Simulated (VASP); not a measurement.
# Zr2CCl2: single point with PBE+D3(BJ)

Slab: Zr2CCl2, a slab with vacuum.

```
CELL_PARAMETERS angstrom
3.31900 0.00000 0.00000
-1.65950 2.87434 0.00000
0.00000 0.00000 36.36168
ATOMIC_POSITIONS crystal
Zr 0.33333 0.66667 0.50213
Zr 0.66667 0.33333 0.43292
C 0.00000 0.00000 0.46753
Cl 0.66667 0.33333 0.55395
Cl 0.33333 0.66667 0.38110
```

The cell was built by a generator and needn't be a form met in nature.

```
Program                : VASP 6.6.1
Task                   : single point
Functional             : PBE
Dispersion             : D3(BJ)
Potentials or basis    : VASP PAW PBE potentials, release 64 (Zr_sv, C, Cl)
Cutoff                 : 520 eV
k mesh                 : 12 × 12 × 1
Occupations            : gaussian, width 0.1 eV
Spin                   : no spin polarisation
Dipole correction      : yes
Further INCAR settings : ALGO = Fast; EDIFF = 1e-06; NBANDS = 29
```

```
Largest force              : 0.519 eV/Å
Band gap on the k mesh     : none (metal or under the smearing width)
Dispersion energy per atom : -0.295 eV
```

Forces on the atoms (eV/Å):
```
Zr   0.000  0.000 -0.081
Zr   0.000  0.000  0.081
C    0.000  0.000  0.000
Cl   0.000  0.000 -0.519
Cl   0.000  0.000  0.519
```

Levels at points of the mesh, in eV from the Fermi level:
```csv
k point,band 18,band 19,band 20,band 21,band 22,band 23,band 24,band 25
"(0.00, 0.00, 0.00)",-3.48,-2.42,-2.42,-0.05,0.32,0.32,2.22,2.22
"(0.50, 0.00, 0.00)",-4.14,-3.11,-2.59,-2.27,1.97,3.10,3.44,3.45
```

It took 10 min on 1 thread of Intel(R) Xeon(R) Platinum 8259CL CPU @ 2.50GHz (Skylake/Cascade Lake), with other jobs on the host, peak memory 0.6 GiB.
